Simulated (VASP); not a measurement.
# A VASP study of TlNi2S2 (LDA + U): structure first, properties next, part 3 of 13

Wanted: the relaxed cell of TlNi2S2 and its properties. The start is a cell from a database of measured crystal structures.

VASP 6.6.1, plane waves and PAW; the level of theory is named at each step.

So far. Step 2 (Magnetic order: ferromagnetic): The run ends ferromagnetic with a largest moment of 0.86 μB, and the mesh shows no gap. Step 3 (Magnetic order: antiferromagnetic within the cell): The energy lies +22.6 meV an atom from the first pattern. The run ends antiferromagnetic with a largest moment of 0.97 μB, and the mesh shows no gap.

## 4. Magnetic order: antiferromagnetic, q = (0, 0, 1/2)

Level of this step: LDA, DFT+U (Ni d 5 eV), spin-polarised from an antiferromagnetic start; plane waves and PAW (Tl_d, Ni, S) (VASP).

System of this step: TlNi2S2. It takes space group I4/mmm (No. 139, tetragonal). The conventional cell has a = 3.792 Å, b = 3.792 Å, c = 12.770 Å, α = 90.00°, β = 90.00°, γ = 90.00°. Nearest to Tl lie 8 S at 3.22 Å. Ni has 4 S at 2.36 Å nearest. S has 4 Ni at 2.36 Å and 4 Tl at 3.22 Å nearest. Farther neighbours and most contacts between anions are not listed.

Next, a pattern with opposite moments, which needs a doubled cell; q is given in the reciprocal vectors of the primitive cell.

Contents of INCAR:

```
SYSTEM = TlNi2S2
PREC = Accurate
ENCUT = 400
EDIFF = 1E-06
NELM = 100
ISMEAR = 0
SIGMA = 0.05
LREAL = .FALSE.
ALGO = Normal
GGA = CA
NBANDS = 60
ISPIN = 2
MAGMOM = 0 0 1 -1 1 -1 0 0 0 0
LDAU = .TRUE.
LDAUTYPE = 2
LDAUL = -1 2 -1
LDAUU = 0 5 0
LDAUJ = 0 0 0
LDAUPRINT = 1
LASPH = .TRUE.
LMAXMIX = 4
LORBIT = 11
LWAVE = .FALSE.
LCHARG = .FALSE.
KPAR = 8
ISIF = 2
```

Contents of POSCAR:

```
TlNi2S2
1.0
    0.0000000000     -3.7920000000      0.0000000000
   -3.7920000000      0.0000000000      0.0000000000
    3.7920000000     -3.7920000000    -12.7700000000
Tl Ni S
2 4 4
Direct
    0.0000000000      0.0000000000      0.0000000000
    0.0000000000      0.0000000000      0.5000000000
    0.7500000000      0.7500000000      0.2500000000
    0.7500000000      0.7500000000      0.7500000000
    0.2500000000      0.2500000000      0.2500000000
    0.2500000000      0.2500000000      0.7500000000
    0.3600000000      0.6400000000      0.1400000000
    0.3600000000      0.6400000000      0.6400000000
    0.6400000000      0.3600000000      0.3600000000
    0.6400000000      0.3600000000      0.8600000000
```

Contents of KPOINTS:

```
Automatic mesh
0
Gamma
6 6 6
0 0 0
```

The projector-augmented-wave data sets are Tl_d, Ni and S (LDA family, release 64).

The run is started by

```sh
mpirun -np 8 vasp_std
```

The log of the run:

```text
[banner, memory and clock lines left out]
running    8 mpi-ranks, on    1 nodes
 distrk:  each k-point on    1 cores,    8 groups
 distr:  one band on    1 cores,    1 groups

 POSCAR found type information on POSCAR TlNiS
 POSCAR found :  3 types and      10 ions
 [... a notice as in an earlier step ...]

 LDA part: xc-table for (Slater(with rela. corr.)+CA(PZ))
 , standard interpolation
 POSCAR, INCAR and KPOINTS ok, starting setup
 FFT: planning ... GRIDC
 FFT: planning ... GRID_SOFT
 FFT: planning ... GRID
 WAVECAR not read
 entering main loop
       N       E                     dE             d eps       ncg     rms          rms(c)
DAV:   1     0.681104530287E+03    0.68110E+03   -0.34223E+04  9600   0.133E+03
DAV:   2     0.378989264964E+02   -0.64321E+03   -0.61147E+03  9664   0.345E+02
DAV:   3    -0.392284814099E+02   -0.77127E+02   -0.73959E+02 10464   0.133E+02
DAV:   4    -0.432236915697E+02   -0.39952E+01   -0.39430E+01 11212   0.280E+01
DAV:   5    -0.433415001159E+02   -0.11781E+00   -0.11756E+00 11516   0.518E+00    0.223E+01
DAV:   6    -0.438027995838E+02   -0.46130E+00   -0.25369E+01 11840   0.632E+01    0.242E+01
DAV:   7    -0.412143451141E+02    0.25885E+01   -0.14888E+01 11292   0.530E+01    0.870E+00
DAV:   8    -0.415617067055E+02   -0.34736E+00   -0.21106E+00 12636   0.728E+00    0.581E+00
DAV:   9    -0.415239291203E+02    0.37778E-01   -0.56383E-01 13124   0.790E+00    0.226E+00
DAV:  10    -0.416154195000E+02   -0.91490E-01   -0.37895E-01 15012   0.452E+00    0.143E+00
DAV:  11    -0.417166534607E+02   -0.10123E+00   -0.26355E-01 13832   0.299E+00    0.115E+00
DAV:  12    -0.417671783099E+02   -0.50525E-01   -0.98644E-02 13328   0.166E+00    0.837E-01
DAV:  13    -0.417970890292E+02   -0.29911E-01   -0.77264E-02 13548   0.163E+00    0.531E-01
DAV:  14    -0.418124198292E+02   -0.15331E-01   -0.80521E-02 13656   0.136E+00    0.353E-01
DAV:  15    -0.418169755447E+02   -0.45557E-02   -0.19890E-02 12992   0.695E-01    0.208E-01
DAV:  16    -0.418179524231E+02   -0.97688E-03   -0.43677E-03 12348   0.465E-01    0.129E-01
DAV:  17    -0.418183291422E+02   -0.37672E-03   -0.97281E-04 14904   0.221E-01    0.789E-02
DAV:  18    -0.418184808053E+02   -0.15166E-03   -0.14003E-03 15156   0.226E-01    0.377E-02
DAV:  19    -0.418185109550E+02   -0.30150E-04   -0.19974E-04 12560   0.808E-02    0.236E-02
DAV:  20    -0.418185133347E+02   -0.23797E-05   -0.17569E-05 11720   0.232E-02    0.143E-02
DAV:  21    -0.418185123960E+02    0.93869E-06   -0.52525E-06  9744   0.241E-02
   1 F= -.41818512E+02 E0= -.41813886E+02  d E =-.925204E-02  mag=    -0.0000
```

The job ended after 2.6 min (8 MPI ranks of AMD EPYC 7R43, shared host; peak memory 3.9 GiB; 21 min of CPU time).

From OUTCAR (step 4):

```text
  LATTYP: Found a simple tetragonal cell.
 ALAT       =     3.7920000000
 C/A-ratio  =     3.3676160338

The static configuration has the point symmetry D_4h.

 Found     40 irreducible k-points:

   k-points           NKPTS =     40   k-points in BZ     NKDIM =     40   number of bands    NBANDS=     60

   dimension x,y,z NGX =    28 NGY =   28 NGZ =   90
   dimension x,y,z NGXF=    56 NGYF=   56 NGZF=  180

   ENCUT  =  400.0 eV  29.40 Ry    5.42 a.u.   6.18  6.18 22.59*2*pi/ulx,y,z

   NELECT =      90.0000    total number of electrons

atom =   3  type =  2  l = 2

 onsite density matrix

spin component  1

  0.9579  0.0000  0.0000 -0.0000  0.0000
  0.0000  0.9246  0.0000  0.0000  0.0000
  0.0000  0.0000  0.9497 -0.0000 -0.0000
 -0.0000  0.0000 -0.0000  0.9246 -0.0000
  0.0000  0.0000 -0.0000 -0.0000  0.9556

spin component  2

  0.3061  0.0000 -0.0000  0.0000 -0.0000
  0.0000  0.8627 -0.0000  0.0000 -0.0000
 -0.0000 -0.0000  0.8882  0.0000 -0.0000
  0.0000  0.0000  0.0000  0.8627  0.0000
 -0.0000 -0.0000 -0.0000  0.0000  0.9238

 occupancies and eigenvectors

  o =  0.3061  v =  0.0000  0.0000  0.0000  0.0000  0.0000  1.0000  0.0000  0.0000  0.0000  0.0000      0.0000  0.0000  0.0000  0.0000  0.0000  0.0000  0.0000  0.0000  0.0000  0.0000
  o =  0.8627  v =  0.0000  0.0000  0.0000  0.0000  0.0000  0.0000  0.0183 -0.0000 -0.9998  0.0000      0.0000  0.0000  0.0000  0.0000  0.0000  0.0000  0.0000  0.0000  0.0000  0.0000
  o =  0.8627  v =  0.0000  0.0000  0.0000  0.0000  0.0000  0.0000 -0.9998  0.0000 -0.0183 -0.0000      0.0000  0.0000  0.0000  0.0000  0.0000  0.0000  0.0000  0.0000  0.0000  0.0000
  o =  0.8882  v =  0.0000  0.0000  0.0000  0.0000  0.0000  0.0000  0.0000  1.0000  0.0000  0.0000      0.0000  0.0000  0.0000  0.0000  0.0000  0.0000  0.0000  0.0000  0.0000  0.0000
  o =  0.9238  v =  0.0000  0.0000  0.0000  0.0000  0.0000  0.0000  0.0000  0.0000 -0.0000 -1.0000      0.0000  0.0000  0.0000  0.0000  0.0000  0.0000  0.0000  0.0000  0.0000  0.0000
  o =  0.9246  v =  0.0000 -0.9721  0.0000 -0.2344 -0.0000  0.0000  0.0000  0.0000  0.0000  0.0000      0.0000  0.0000  0.0000  0.0000  0.0000  0.0000  0.0000  0.0000  0.0000  0.0000
  o =  0.9246  v =  0.0000 -0.2344  0.0000  0.9721 -0.0000  0.0000  0.0000  0.0000  0.0000  0.0000      0.0000  0.0000  0.0000  0.0000  0.0000  0.0000  0.0000  0.0000  0.0000  0.0000
  o =  0.9497  v =  0.0000 -0.0000 -1.0000  0.0000 -0.0000  0.0000  0.0000  0.0000  0.0000  0.0000      0.0000  0.0000  0.0000  0.0000  0.0000  0.0000  0.0000  0.0000  0.0000  0.0000
  o =  0.9556  v =  0.0000 -0.0000 -0.0000  0.0000  1.0000  0.0000  0.0000  0.0000  0.0000  0.0000      0.0000  0.0000  0.0000  0.0000  0.0000  0.0000  0.0000  0.0000  0.0000  0.0000
  o =  0.9579  v =  1.0000  0.0000  0.0000  0.0000  0.0000  0.0000  0.0000  0.0000  0.0000  0.0000      0.0000  0.0000  0.0000  0.0000  0.0000  0.0000  0.0000  0.0000  0.0000  0.0000

atom =   4  type =  2  l = 2

 onsite density matrix

spin component  1

  0.3061  0.0000  0.0000 -0.0000 -0.0000
  0.0000  0.8627 -0.0000 -0.0000 -0.0000
  0.0000 -0.0000  0.8882  0.0000  0.0000
 -0.0000 -0.0000  0.0000  0.8627  0.0000
 -0.0000 -0.0000  0.0000  0.0000  0.9238

spin component  2

  0.9579  0.0000  0.0000  0.0000  0.0000
  0.0000  0.9246  0.0000 -0.0000  0.0000
  0.0000  0.0000  0.9497 -0.0000  0.0000
  0.0000 -0.0000 -0.0000  0.9246 -0.0000
  0.0000  0.0000  0.0000 -0.0000  0.9556

 occupancies and eigenvectors

  o =  0.3061  v =  1.0000  0.0000  0.0000  0.0000  0.0000  0.0000  0.0000  0.0000  0.0000  0.0000      0.0000  0.0000  0.0000  0.0000  0.0000  0.0000  0.0000  0.0000  0.0000  0.0000
  o =  0.8627  v =  0.0000 -0.9998 -0.0000 -0.0209  0.0000  0.0000  0.0000  0.0000  0.0000  0.0000      0.0000  0.0000  0.0000  0.0000  0.0000  0.0000  0.0000  0.0000  0.0000  0.0000
  o =  0.8627  v =  0.0000  0.0209  0.0000 -0.9998  0.0000  0.0000  0.0000  0.0000  0.0000  0.0000      0.0000  0.0000  0.0000  0.0000  0.0000  0.0000  0.0000  0.0000  0.0000  0.0000
  o =  0.8882  v =  0.0000 -0.0000  1.0000  0.0000 -0.0000  0.0000  0.0000  0.0000  0.0000  0.0000      0.0000  0.0000  0.0000  0.0000  0.0000  0.0000  0.0000  0.0000  0.0000  0.0000
  o =  0.9238  v =  0.0000 -0.0000 -0.0000 -0.0000 -1.0000  0.0000  0.0000  0.0000  0.0000  0.0000      0.0000  0.0000  0.0000  0.0000  0.0000  0.0000  0.0000  0.0000  0.0000  0.0000
  o =  0.9246  v =  0.0000  0.0000  0.0000  0.0000  0.0000  0.0000 -0.3439  0.0000  0.9390  0.0000      0.0000  0.0000  0.0000  0.0000  0.0000  0.0000  0.0000  0.0000  0.0000  0.0000
  o =  0.9246  v =  0.0000  0.0000  0.0000  0.0000  0.0000  0.0000 -0.9390 -0.0000 -0.3439  0.0000      0.0000  0.0000  0.0000  0.0000  0.0000  0.0000  0.0000  0.0000  0.0000  0.0000
  o =  0.9497  v =  0.0000  0.0000  0.0000  0.0000  0.0000  0.0000 -0.0000  1.0000 -0.0000 -0.0000      0.0000  0.0000  0.0000  0.0000  0.0000  0.0000  0.0000  0.0000  0.0000  0.0000
  o =  0.9556  v =  0.0000  0.0000  0.0000  0.0000  0.0000  0.0000 -0.0000 -0.0000  0.0000 -1.0000      0.0000  0.0000  0.0000  0.0000  0.0000  0.0000  0.0000  0.0000  0.0000  0.0000
  o =  0.9579  v =  0.0000  0.0000  0.0000  0.0000  0.0000  1.0000  0.0000  0.0000  0.0000  0.0000      0.0000  0.0000  0.0000  0.0000  0.0000  0.0000  0.0000  0.0000  0.0000  0.0000

atom =   5  type =  2  l = 2

 onsite density matrix

spin component  1

[...]
o =  0.8882  v =  0.0000  0.0000  1.0000  0.0000 -0.0000  0.0000  0.0000  0.0000  0.0000  0.0000      0.0000  0.0000  0.0000  0.0000  0.0000  0.0000  0.0000  0.0000  0.0000  0.0000
  o =  0.9238  v =  0.0000 -0.0000 -0.0000  0.0000 -1.0000  0.0000  0.0000  0.0000  0.0000  0.0000      0.0000  0.0000  0.0000  0.0000  0.0000  0.0000  0.0000  0.0000  0.0000  0.0000
  o =  0.9246  v =  0.0000  0.0000  0.0000  0.0000  0.0000  0.0000  0.5838  0.0000 -0.8119 -0.0000      0.0000  0.0000  0.0000  0.0000  0.0000  0.0000  0.0000  0.0000  0.0000  0.0000
  o =  0.9246  v =  0.0000  0.0000  0.0000  0.0000  0.0000  0.0000  0.8119 -0.0000  0.5838 -0.0000      0.0000  0.0000  0.0000  0.0000  0.0000  0.0000  0.0000  0.0000  0.0000  0.0000
  o =  0.9497  v =  0.0000  0.0000  0.0000  0.0000  0.0000  0.0000 -0.0000  1.0000  0.0000 -0.0000      0.0000  0.0000  0.0000  0.0000  0.0000  0.0000  0.0000  0.0000  0.0000  0.0000
  o =  0.9556  v =  0.0000  0.0000  0.0000  0.0000  0.0000  0.0000  0.0000  0.0000 -0.0000  1.0000      0.0000  0.0000  0.0000  0.0000  0.0000  0.0000  0.0000  0.0000  0.0000  0.0000
  o =  0.9579  v =  0.0000  0.0000  0.0000  0.0000  0.0000  1.0000  0.0000  0.0000  0.0000  0.0000      0.0000  0.0000  0.0000  0.0000  0.0000  0.0000  0.0000  0.0000  0.0000  0.0000

 E-fermi :   5.7916

 spin component 1
 k-point     1 :       0.0000    0.0000    0.0000
  band No.  band energies     occupation
    ...
     38       4.4078      1.00000
     39       4.9104      1.00000
     40       4.9104      1.00000
     41       5.1168      1.00000
     42       5.5430      1.00000
     43       5.8517      0.04460
     44       5.8517      0.04460
     45       5.9111      0.00036
     46       6.5456      0.00000
     47       6.5456      0.00000
    ...

 k-point     2 :       0.1667    0.0000    0.0000
  band No.  band energies     occupation
    ...
     39       4.4540      1.00000
     40       4.9283      1.00000
     41       5.1227      1.00000
     42       5.4040      1.00000
     43       5.6751      0.99951
     44       5.8937      0.00193
     45       5.9368      0.00002
     46       6.2516      0.00000
     47       6.5658      0.00000
     48       7.5803      0.00000
    ...

 k-point     3 :       0.3333    0.0000   -0.0000
  band No.  band energies     occupation
    ...
     40       4.9390      1.00000
     41       5.0060      1.00000
     42       5.1240      1.00000
     43       5.4585      1.00000
     44       5.6684      0.99975
     45       5.8264      0.16223
     46       6.1583      0.00000
     47       6.7209      0.00000
     48       7.2829      0.00000
     49       8.1863      0.00000
    ...

 k-point     4 :       0.5000    0.0000   -0.0000
  band No.  band energies     occupation
    ...
     40       4.8846      1.00000
     41       5.0799      1.00000
     42       5.0799      1.00000
     43       5.4946      1.00000
     44       5.4946      1.00000
     45       6.0702      0.00000
     46       6.0702      0.00000
     47       6.9804      0.00000
     48       6.9804      0.00000
     49       7.9473      0.00000
    ...

  Total      -12.6487326    -12.6487326    -11.7418529      0.0000000      0.0000000     -0.0000000
  in kB     -110.3646628   -110.3646628   -102.4518164      0.0000000      0.0000000     -0.0000000
  external PRESSURE =    -107.7270473 kB  Pullay stress =       0.0000000 kB

  energy-cutoff  :      400.00
  volume of cell :      183.62
      direct lattice vectors                 reciprocal lattice vectors
     0.000000000 -3.792000000  0.000000000     0.000000000 -0.263713080  0.078308536
    -3.792000000  0.000000000  0.000000000    -0.263713080  0.000000000 -0.078308536
     3.792000000 -3.792000000-12.770000000     0.000000000  0.000000000 -0.078308536

 POSITION                                       TOTAL-FORCE (eV/Angst)
 -----------------------------------------------------------------------------------
      0.00000      0.00000      0.00000        -0.000000     -0.000000     -0.000000
      1.89600     -1.89600     -6.38500        -0.000000     -0.000000     -0.000000
     -1.89600     -3.79200     -3.19250         0.000000     -0.000000     -0.000000
      0.00000     -5.68800     -9.57750        -0.000000     -0.000000     -0.000000
      0.00000     -1.89600     -3.19250         0.000000      0.000000     -0.000000
      1.89600     -3.79200     -9.57750        -0.000000      0.000000     -0.000000
     -1.89600     -1.89600     -1.78780         0.000000     -0.000000     -1.945224
      0.00000     -3.79200     -8.17280         0.000000     -0.000000     -1.945224
      0.00000     -3.79200     -4.59720        -0.000000      0.000000      1.945224
      1.89600     -5.68800    -10.98220        -0.000000      0.000000      1.945224
 -----------------------------------------------------------------------------------
    total drift:                               -0.000000     -0.000000      0.000000

  FREE ENERGIE OF THE ION-ELECTRON SYSTEM (eV)
  ---------------------------------------------------
  free  energy   TOTEN  =       -41.8185123960 eV

  energy  without entropy=      -41.8092603549  energy(sigma->0) =      -41.81388638

 total charge
# of ion       s       p       d       tot
------------------------------------------
    1        1.272   0.194   9.663  11.128
    2        1.272   0.194   9.663  11.128
    3        0.376   0.418   8.526   9.320
    4        0.376   0.418   8.526   9.320
    5        0.376   0.418   8.526   9.320
    6        0.376   0.418   8.526   9.320
    7        1.344   2.271   0.000   3.615
    8        1.344   2.271   0.000   3.615
    9        1.344   2.271   0.000   3.615
   10        1.344   2.271   0.000   3.615
--------------------------------------------------
tot          9.424  11.144  53.429  73.997

 magnetization (x)
# of ion       s       p       d       tot
------------------------------------------
    1        0.000   0.000   0.000   0.000
    2        0.000   0.000   0.000   0.000
    3       -0.002  -0.004   0.870   0.864
    4        0.002   0.004  -0.870  -0.864
    5       -0.002  -0.004   0.870   0.864
    6        0.002   0.004  -0.870  -0.864
    7        0.003   0.101   0.000   0.105
    8       -0.003  -0.101   0.000  -0.105
    9        0.003   0.101   0.000   0.105
   10       -0.003  -0.101   0.000  -0.105
--------------------------------------------------
tot          0.000   0.000   0.000   0.000

[... 1 part as in an earlier step ...]

[... 6 further parts left out ...]
```

This step gave:

```
SCF cycles              : 21
electrons               : 90
bands                   : 60
irreducible k-points    : 40
free energy (TOTEN)     : -41.82 eV
energy at zero smearing : -41.81 eV
Fermi energy            : 5.792 eV
pressure                : -10.77 GPa
```

Spin moment in the PAW sphere by atom:

| atom | spin moment in the PAW sphere (μB) |
| --- | --- |
| Tl1 | 0.000 |
| Tl2 | 0.000 |
| Ni3 | 0.864 |
| Ni4 | -0.864 |
| Ni5 | 0.864 |
| Ni6 | -0.864 |
| S7 | 0.105 |
| S8 | -0.105 |
| S9 | 0.105 |
| S10 | -0.105 |

Force by atom:

| atom | x (eV/Å) | y (eV/Å) | z (eV/Å) | size |
| --- | --- | --- | --- | --- |
| Tl1 | 0.00 | 0.00 | 0.00 | 0.00 |
| Tl2 | 0.00 | 0.00 | 0.00 | 0.00 |
| Ni3 | 0.00 | 0.00 | 0.00 | 0.00 |
| Ni4 | 0.00 | 0.00 | 0.00 | 0.00 |
| Ni5 | 0.00 | 0.00 | 0.00 | 0.00 |
| Ni6 | 0.00 | 0.00 | 0.00 | 0.00 |
| S7 | 0.00 | 0.00 | -1.95 | 1.95 |
| S8 | 0.00 | 0.00 | -1.95 | 1.95 |
| S9 | 0.00 | 0.00 | 1.95 | 1.95 |
| S10 | 0.00 | 0.00 | 1.95 | 1.95 |

The energy lies +1.2 meV an atom from the first pattern. The run ends antiferromagnetic with a largest moment of 0.86 μB, and the mesh shows no gap.

[end of part 3 of 13]

[Lines on the potential files, build, host, timing and source positions are cut from VASP's logs without a mark.]

[Logs are printed without paths, hosts, clocks, repeated set-up lines and the standing remarks that a program may print on its own settings, such as how far it seeks lower states.]

[Hosts, paths, dates, database ids (printed as entryN), source tags and the programs' standing remarks are cut or masked in the printed files.]

[A measured line is paired with the nearest computed mode of its activity, which favours agreement.]

[In band tables of VASP the shares of atoms and orbitals are scaled to a sum of 1 inside the atoms' spheres.]
